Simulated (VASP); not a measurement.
Input of a VASP 6.6.1 run:

Contents of INCAR:

```
SYSTEM = Ni5C2
PREC     = Accurate       ! precision mode
ENCUT    = 520            ! plane-wave cutoff, eV
EDIFF    = 1E-6           ! SCF threshold, eV
ISMEAR   = -1             ! smearing method
SIGMA    = 0.05           ! smearing width, eV
LREAL    = .False.        ! projectors in reciprocal space
LASPH    = .True.         ! aspherical terms in the spheres
NELM     = 150            ! most SCF steps
ALGO     = Normal         ! electronic algorithm
ISIF     = 2              ! what is computed and relaxed
LWAVE    = .False.        ! write WAVECAR
LCHARG   = .False.        ! write CHGCAR
ISPIN    = 2              ! spin polarisation
MAGMOM   = 1 1 1 1 1 0 0  ! initial moments
LORBIT   = 11             ! projections on sites
LMAXMIX  = 4              ! l up to which the mixer works
METAGGA  = R2SCAN         ! meta-GGA
LMIXTAU  = .True.       
LUSE_VDW = .True.       
IVDW_NL  = 2            
BPARAM   = 11.95        
CPARAM   = 0.0093       
NBANDS   = 42             ! bands
```

KPOINTS

```
regular mesh
0
Gamma
  12 12 1
  0 0 0
```

Contents of POSCAR:

```
Ni5C2
1.0
    2.4920000000      0.0000000000      0.0000000000
   -1.2460000000      2.1581353062      0.0000000000
    0.0000000000      0.0000000000     23.4860000000
Ni C
5 2
Direct
    0.0000000000      0.0000000000      0.2767606234
    0.3333333333      0.6666666667      0.3633654092
    0.6666666667      0.3333333333      0.4499701950
    0.0000000000      0.0000000000      0.5365749808
    0.3333333333      0.6666666667      0.6231797667
    0.3333333333      0.6666666667      0.7232393766
    0.6666666667      0.3333333333      0.7232393766
```

Potentials or basis: VASP PAW PBE potentials, release 64 (Ni, C).

Command:

```console
$ cat potpaw_PBE.64/Ni/POTCAR potpaw_PBE.64/C/POTCAR > POTCAR
$ mpirun -np 1 vasp_std > vasp.out
```

(1) Predict the band gap on the k mesh.

(2) Estimate the net moment.

## Answers

(1) none (metal or under the smearing width).

(2) 3.72 μB per cell.

Timing: the VASP run behind this (7 atoms in its input) took 42 min (wall time) on one MPI rank of AMD EPYC 9R14 (Zen 4). The host was shared, so the time is rough.
